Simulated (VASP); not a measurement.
```
Nb
1.0
   -1.62119     1.62119     1.62119
    1.62119    -1.62119     1.62119
    1.62119     1.62119    -1.62119
Nb
1
Cartesian
  0.00000   0.00000   0.00000
```

These are LDA (Ceperley-Alder, Perdew-Zunger), VASP's LDA PAW potentials (set 64) (plane waves; VASP) values and carry that method's errors. Settings: 480 eV cut-off, 18×18×18 Γ-centred mesh, first-order Methfessel-Paxton smearing of 0.10 eV, potentials Nb_sv.

Each row applies one change to this cell, which was relaxed at other settings and keeps the small stress of the first row; at a fixed cut-off the stress holds a Pulay part, so it need not integrate to ΔE exactly. Stress is in GPa, positive when the cell is compressed.

```tsv
change	ΔE (meV/atom)	σxx	σyy	σzz	largest shear component, with its sign (GPa)	largest force (eV/Å)
none	0.0	0.55	0.55	0.55	0.00	0.000
isotropic strain of +0.5 %	0.7	-2.23	-2.23	-2.23	0.00	0.000
isotropic strain of -0.5 %	3.8	3.49	3.49	3.49	0.00	0.000
isotropic strain of +1.0 %	5.9	-4.87	-4.87	-4.87	0.00	0.000
isotropic strain of -1.0 %	12.3	6.59	6.59	6.59	0.00	0.000
isotropic strain of +1.5 %	15.4	-7.34	-7.34	-7.34	0.00	0.000
isotropic strain of -1.5 %	25.6	9.85	9.85	9.85	0.00	0.000
isotropic strain of +2.0 %	29.0	-9.66	-9.66	-9.66	0.00	0.000
isotropic strain of -2.0 %	43.9	13.31	13.31	13.31	0.00	0.000
isotropic strain of +2.5 %	46.6	-11.83	-11.83	-11.83	0.00	0.000
isotropic strain of -2.5 %	67.5	17.00	17.00	17.00	0.00	0.000
isotropic strain of +3.0 %	67.8	-13.86	-13.86	-13.86	0.00	0.000
isotropic strain of -3.0 %	96.5	20.95	20.95	20.95	0.00	0.000
```

Failed runs are left out, and for metals the shear rows, which the mesh's noise covers.

The compound is Nb in the bcc structure.
